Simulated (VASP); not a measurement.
# Rb2NaFeF6 (Fm-3m) in VASP: a series of runs, part 2 of 2

VASP 6.6.1. The steps go on from the part before.

## (3) Single point, r2SCAN

Input file POSCAR:

```
Rb2NaFeF6
1.0
    0.0000000000      4.2666668900      4.2666668900
    4.2666668900      0.0000000000      4.2666668900
    4.2666668900      4.2666668900      0.0000000000
Na Fe Rb F
1 1 2 6
Direct
    0.5000000000      0.5000000000      0.5000000000
    0.0000000000      0.0000000000      0.0000000000
    0.2500000000      0.2500000000      0.2500000000
    0.7500000000      0.7500000000      0.7500000000
    0.7660000000      0.2340000000      0.2340000000
    0.2340000000      0.7660000000      0.2340000000
    0.2340000000      0.7660000000      0.7660000000
    0.7660000000      0.2340000000      0.7660000000
    0.2340000000      0.2340000000      0.7660000000
    0.7660000000      0.7660000000      0.2340000000
```

Input file INCAR.step1:

```
PREC = Accurate
ENCUT = 520
ISMEAR = -1
SIGMA = 0.001
LREAL = F
LASPH = T
NELM = 100
NBANDS = 48
GGA = PE
ALGO = Normal
EDIFF = 1E-4
LWAVE = T
LCHARG = F
```

Input file INCAR.step2:

```
PREC = Accurate
ENCUT = 520
EDIFF = 1E-6
ISMEAR = -1
SIGMA = 0.001
LREAL = F
LASPH = T
NELM = 100
ALGO = Normal
ISIF = 2
LWAVE = F
LCHARG = T
METAGGA = R2SCAN
LMIXTAU = T
LELF = T
LVHAR = T
NBANDS = 48
ISTART = 1
```

Input file KPOINTS:

```
regular mesh
0
Gamma
  4 4 4
```

Potentials or basis: VASP PAW PBE potentials, release 64 (Na_pv, Fe, Rb_sv, F).

The run is started by

```console
$ cat potpaw_PBE.64/Na_pv/POTCAR potpaw_PBE.64/Fe/POTCAR potpaw_PBE.64/Rb_sv/POTCAR potpaw_PBE.64/F/POTCAR > POTCAR
$ cp INCAR.step1 INCAR
$ mpirun -np 1 vasp_std > vasp.out
$ cp INCAR.step2 INCAR
$ mpirun -np 1 vasp_std > vasp.out
```

OUTCAR:

```text
PREC = Accurate
   ENCUT = 520
   EDIFF = 1E-6
   ISMEAR = -1
   LREAL = F
   LASPH = T
   NELM = 100
   ISIF = 2
   METAGGA = R2SCAN
   ISTART = 1

 ion  position               nearest neighbor table
   1  0.500  0.500  0.500-   5 2.27   6 2.27   7 2.27   8 2.27   9 2.27  10 2.27   3 3.70   3 3.70
                             3 3.70   4 3.70   3 3.70   4 3.70   4 3.70   4 3.70
   2  0.000  0.000  0.000-   5 2.00   6 2.00   7 2.00   8 2.00   9 2.00  10 2.00   4 3.70   4 3.70
                             3 3.70   4 3.70   4 3.70   3 3.70   3 3.70   3 3.70
   3  0.250  0.250  0.250-   5 3.02   8 3.02  10 3.02   6 3.02   7 3.02  10 3.02   7 3.02   8 3.02
                             9 3.02   5 3.02   6 3.02   9 3.02   1 3.70   2 3.70   2 3.70   2 3.70
   4  0.750  0.750  0.750-   7 3.02   8 3.02  10 3.02   5 3.02   6 3.02  10 3.02   5 3.02   8 3.02
                             9 3.02   6 3.02   7 3.02   9 3.02   2 3.70   1 3.70   1 3.70   2 3.70
   5  0.766  0.234  0.234-   2 2.00   1 2.27   4 3.02   4 3.02   3 3.02   3 3.02
   6  0.234  0.766  0.234-   2 2.00   1 2.27   4 3.02   4 3.02   3 3.02   3 3.02
   7  0.234  0.766  0.766-   2 2.00   1 2.27   4 3.02   4 3.02   3 3.02   3 3.02
   8  0.766  0.234  0.766-   2 2.00   1 2.27   4 3.02   4 3.02   3 3.02   3 3.02
   9  0.234  0.234  0.766-   2 2.00   1 2.27   4 3.02   4 3.02   3 3.02   3 3.02
  10  0.766  0.766  0.234-   2 2.00   1 2.27   4 3.02   4 3.02   3 3.02   3 3.02

  LATTYP: Found a face centered cubic cell.
 ALAT       =     8.5333337800

  Lattice vectors:

 A1 = (   0.0000000000,   4.2666668900,   4.2666668900)
 A2 = (   4.2666668900,   0.0000000000,   4.2666668900)
 A3 = (   4.2666668900,   4.2666668900,   0.0000000000)

Analysis of symmetry for initial positions (statically):
=====================================================================
 Subroutine PRICEL returns:
 Original cell was already a primitive cell.

 Routine SETGRP: Setting up the symmetry group for a
 face centered cubic supercell.

 Subroutine GETGRP returns: Found 48 space group operations
 (whereof 48 operations were pure point group operations)
 out of a pool of 48 trial point group operations.

The static configuration has the point symmetry O_h .

Analysis of symmetry for dynamics (positions and initial velocities):
=====================================================================
 Subroutine PRICEL returns:
 Original cell was already a primitive cell.

 Routine SETGRP: Setting up the symmetry group for a
 face centered cubic supercell.

 Subroutine GETGRP returns: Found 48 space group operations
 (whereof 48 operations were pure point group operations)
 out of a pool of 48 trial point group operations.

The dynamic configuration has the point symmetry O_h .

 Subroutine INISYM returns: Found 48 space group operations
 (whereof 48 operations are pure point group operations),
 and found     1 'primitive' translations

----------------------------------------------------------------------------------------

                                     Primitive cell

  volume of cell :     155.3446

  direct lattice vectors                    reciprocal lattice vectors
     0.000000000  4.266666890  4.266666890    -0.117187494  0.117187494  0.117187494
     4.266666890  0.000000000  4.266666890     0.117187494 -0.117187494  0.117187494
     4.266666890  4.266666890  0.000000000     0.117187494  0.117187494 -0.117187494
[... 66 lines left out ...]
   number of dos      NEDOS =    301   number of ions     NIONS =     10
   total plane-waves  NPLWV = 110592
   dimension x,y,z NGX =    48 NGY =   48 NGZ =   48
   dimension x,y,z NGXF=    96 NGYF=   96 NGZF=   96
   ions per type =               1   1   2   6
   NGX,Y,Z   is equivalent  to a cutoff of  13.22, 13.22, 13.22 a.u.
   NGXF,Y,Z  is equivalent  to a cutoff of  26.45, 26.45, 26.45 a.u.
 SYSTEM =  unknown system
   PREC   = accura    normal or accurate (medium, high low for compatibility)
   ISTART =      1    job   : 0-new  1-cont  2-samecut
   ICHARG =      0    charge: 1-file 2-atom 10-const
   ISPIN  =      1    spin polarized calculation?
   LNONCOLLINEAR =      F non collinear calculations
   LSORBIT =      F    spin-orbit coupling
   LASPH  =      T    aspherical Exc in radial PAW
   ENCUT  =  520.0 eV  38.22 Ry    6.18 a.u.  11.22 11.22 11.22*2*pi/ulx,y,z
   NELM   =    100;   NELMIN=  2; NELMDL=  0     # of ELM steps
   EDIFF  = 0.1E-05   stopping-criterion for ELM
   LREAL  =      F    real-space projection
   EDIFFG = 0.1E-04   stopping-criterion for IOM
   NSW    =      0    number of steps for IOM
   IBRION =     -1    ionic relax: 0-MD 1-quasi-New 2-CG
   NFREE  =      0    steps in history (QN), initial steepest desc. (CG)
   ISIF   =      2    stress and relaxation
   ISYM   =      2    0-nonsym 1-usesym 2-fastsym
   POTIM  = 0.5000    time-step for ionic-motion
   TEBEG  =    0.0;   TEEND  =   0.0 temperature during run
   PSTRESS=    0.0 pullay stress
   NELECT =      75.0000    total number of electrons
   NUPDOWN=      -1.0000    fix difference up-down
   EMIN   =  10.00;   EMAX   =-10.00  energy-range for DOS
   EFERMI =   0.00;   METHOD = LEGACY
   ISMEAR =    -1;   SIGMA  =   0.00  broadening in eV -4-tet -1-fermi 0-gaus
   EFERMI_NEDOS =   21; number of points for ismear=-14 and -15
   IALGO  =     38    algorithm
   IMIX   =      4    mixing-type and parameters
     AMIX     =   0.40;   BMIX     =  1.00
     AMIX_MAG =   1.60;   BMIX_MAG =  1.00
  volume/ion in A,a.u.               =      15.53       104.83
  Fermi-wavevector in a.u.,A,eV,Ry     =   1.284290  2.426957 22.441469  1.649401
  Thomas-Fermi vector in A             =   2.416493
   LORBIT       =      0    0 simple, 1 ext, 2 COOP (PROOUT), +10 PAW based schemes
   METAGGA = R2SCAN    functional components
   LHFCALC =     F    Hartree Fock is set to
   AEXX    =    0.0000 exact exchange contribution
   IVDW    =     0    specifies the selected vdW correction
   LEPSILON=     F    determine dielectric tensor
   LRPA    =     F    only Hartree local field effects (RPA)
 non-spin polarized calculation
  energy-cutoff  :      520.00
  volume of cell :      155.34
 maximum number of plane-waves:      4279
 NGX is ok and might be reduce to    48
   NGX = 23   NGY = 23   NGZ = 23

 number of electron      75.0000015 magnetization

 Free energy of the ion-electron system (eV)
  ---------------------------------------------------
  ext. energy  EPLUGINS =         0.00000000
  ---------------------------------------------------
  free energy    TOTEN  =       -90.93905298 eV

  energy without entropy =      -90.93871303  energy(sigma->0) =      -90.93888300

 E-fermi :  -1.1133     XC(G=0):  -9.6774

 val. band max:       -1.1215626343   @ k =   0.5000   0.2500   0.0000
 cond. band min:      -1.1116528040   @ k =   0.5000   0.2500   0.0000
 fundamental gap:      0.0099098303
 Fermi energy:        -1.1132604579

 k-point     1 :       0.0000    0.0000    0.0000
  band No.  band energies     occupation
      1     -25.9853      2.00000
      2     -25.8827      2.00000
      3     -23.9632      2.00000
      4     -23.7952      2.00000
      5     -23.7952      2.00000
      6     -23.7952      2.00000
[... 397 lines left out ...]
     47       9.9289      0.00000
     48      10.3357      0.00000

------------------------ aborting loop because EDIFF is reached ----------------------------------------

  FORCE on cell =-STRESS in cart. coord.  units (eV):
  Direction    XX          YY          ZZ          XY          YZ          ZX
  --------------------------------------------------------------------------------------
  -------------------------------------------------------------------------------------
  Total       -7.4848998     -7.4848998     -7.4848998     -0.0000000     -0.0000000      0.0000000
  in kB      -77.1969895    -77.1969895    -77.1969895     -0.0000000     -0.0000000      0.0000000
  external PRESSURE =     -77.1969895 kB  Pullay stress =       0.0000000 kB

 VOLUME and BASIS-vectors are now :
 -----------------------------------------------------------------------------
  energy-cutoff  :      520.00
  volume of cell :      155.34
      direct lattice vectors                 reciprocal lattice vectors
     0.000000000  4.266666890  4.266666890    -0.117187494  0.117187494  0.117187494
     4.266666890  0.000000000  4.266666890     0.117187494 -0.117187494  0.117187494
     4.266666890  4.266666890  0.000000000     0.117187494  0.117187494 -0.117187494

 POSITION                                       TOTAL-FORCE (eV/Angst)
 -----------------------------------------------------------------------------------
      4.26667      4.26667      4.26667        -0.000000      0.000000     -0.000000
      0.00000      0.00000      0.00000        -0.000000      0.000000     -0.000000
      2.13333      2.13333      2.13333        -0.000000      0.000000     -0.000000
      6.40000      6.40000      6.40000        -0.000000      0.000000     -0.000000
      1.99680      4.26667      4.26667        -1.558091      0.000000     -0.000000
      4.26667      1.99680      4.26667        -0.000000     -1.558091     -0.000000
      6.53653      4.26667      4.26667         1.558091      0.000000     -0.000000
      4.26667      6.53653      4.26667        -0.000000      1.558091     -0.000000
      4.26667      4.26667      1.99680        -0.000000      0.000000     -1.558091
      4.26667      4.26667      6.53653        -0.000000      0.000000      1.558091
 -----------------------------------------------------------------------------------
    total drift:                               -0.000000     -0.000000      0.000000

  FREE ENERGIE OF THE ION-ELECTRON SYSTEM (eV)
  ---------------------------------------------------
  free  energy   TOTEN  =       -90.9390529759 eV

  energy  without entropy=      -90.9387130261  energy(sigma->0) =      -90.93888300
```

Run time: 3.4 min. Hardware: 1 thread of Intel Xeon Platinum 8488C (Sapphire Rapids), shared host; peak memory 0.39 GiB.

Results:

```yaml
Free_energy: -90.9391 eV
Pressure: -7.7 GPa
Largest_force: 1.558 eV/Å
Band_gap_on_the_k_mesh: zero (an odd number of electrons rules out a gap without spin polarisation)
```

Forces on the atoms (eV/Å):
```
Na   0.000  0.000  0.000
Fe   0.000  0.000  0.000
Rb   0.000  0.000  0.000
Rb   0.000  0.000  0.000
F   -1.558  0.000  0.000
F    0.000 -1.558  0.000
F    1.558  0.000  0.000
F    0.000  1.558  0.000
F    0.000  0.000 -1.558
F    0.000  0.000  1.558
```

Caveat: the cell stands under tension; the PAW data sets were made with another functional, which shifts forces and pressure a little; an odd number of electrons without spin polarisation forces a metal; a magnetic or distorted state may lie lower; the run has no spin polarisation; semilocal functionals often make such compounds metallic where correlation or magnetic order opens a gap, which also shifts bond lengths.

## (4) Single point, r2SCAN

POSCAR is that of step 3.

Input file INCAR.step1:

```
SYSTEM = Rb2NaFeF6
ALGO = Normal ; EDIFF = 1E-4
ENCUT = 520 ; GGA = PE
ISMEAR = 0 ; LASPH = .TRUE.
LCHARG = .FALSE. ; LREAL = .FALSE.
LWAVE = .TRUE. ; NBANDS = 48
NELM = 100 ; PREC = Accurate
SIGMA = 0.025
```

Input file INCAR.step2:

```
SYSTEM = Rb2NaFeF6
ALGO = Normal ; EDIFF = 1E-6
ENCUT = 520 ; ISIF = 2
ISMEAR = 0 ; ISTART = 1
LASPH = .TRUE. ; LCHARG = .FALSE.
LMIXTAU = .TRUE. ; LREAL = .FALSE.
LWAVE = .FALSE. ; METAGGA = R2SCAN
NBANDS = 48 ; NELM = 100
PREC = Accurate ; SIGMA = 0.025
```

Input file KPOINTS:

```
k-points
0
G
  4 4 4
  0 0 0
```

The run is started by

```console
$ cat potpaw_PBE.64/Na_pv/POTCAR potpaw_PBE.64/Fe/POTCAR potpaw_PBE.64/Rb_sv/POTCAR potpaw_PBE.64/F/POTCAR > POTCAR
$ cp INCAR.step1 INCAR
$ mpirun -np 1 vasp_std > vasp.out
$ cp INCAR.step2 INCAR
$ mpirun -np 1 vasp_std > vasp.out
```

It took 4.6 min on 1 thread of Intel Xeon Platinum 8488C (Sapphire Rapids), shared host; peak memory 0.39 GiB.

It converged, with:

- Free energy: -90.9479 eV
- Pressure: -7.7 GPa
- Largest force: 1.559 eV/Å
- Band gap on the k mesh: zero (an odd number of electrons rules out a gap without spin polarisation)

Forces on the atoms (eV/Å):
```
Na   0.000  0.000  0.000
Fe   0.000  0.000  0.000
Rb   0.000  0.000  0.000
Rb   0.000  0.000  0.000
F   -1.559  0.000  0.000
F    0.000 -1.559  0.000
F    1.559  0.000  0.000
F    0.000  1.559  0.000
F    0.000  0.000 -1.559
F    0.000  0.000  1.559
```

Levels at points of the mesh, in eV from the Fermi level:
```csv
k point,band 35,band 36,band 37,band 38,band 39,band 40,band 41,band 42
"(0.00, 0.00, 0.00)",-2.04,-0.07,-0.07,-0.07,2.22,2.22,5.97,8.51
"(0.50, 0.00, 0.00)",-2.19,-0.06,-0.02,-0.02,2.18,2.18,8.10,8.25
"(0.50, 0.50, 0.00)",-2.05,-0.11,0.02,0.02,1.99,2.23,8.35,9.12
```

Caveat: the cell stands under tension; the PAW data sets were made with another functional, which shifts forces and pressure a little; an odd number of electrons without spin polarisation forces a metal; a magnetic or distorted state may lie lower; the run has no spin polarisation; semilocal functionals often make such compounds metallic where correlation or magnetic order opens a gap, which also shifts bond lengths. With open d or f shells a metallic result of r2SCAN can be an artefact of self-interaction; +U or a hybrid may open a gap.

## (5) The runs side by side

```tsv
smearing	gap on the mesh (eV)	pressure (GPa)	largest force (eV/Å)
gaussian 0.0181 eV	none	-7.7	1.56
fermi-dirac 0.001 eV	none	-7.7	1.56
gaussian 0.025 eV	none	-7.7	1.56
```

Alike in all rows: task single point; level r2SCAN; potentials or basis VASP PAW PBE potentials, release 64 (Na_pv, Fe, Rb_sv, F); no spin polarisation; cell as given; k mesh 4 × 4 × 4; cutoff (eV) 520.

Caveats: the cell stands under tension; the PAW data sets were made with another functional, which shifts forces and pressure a little; an odd number of electrons without spin polarisation forces a metal; a magnetic or distorted state may lie lower; the run has no spin polarisation; semilocal functionals often make such compounds metallic where correlation or magnetic order opens a gap, which also shifts bond lengths.

Total energies depend on the potentials used, so only differences within one code and one set of settings carry meaning.
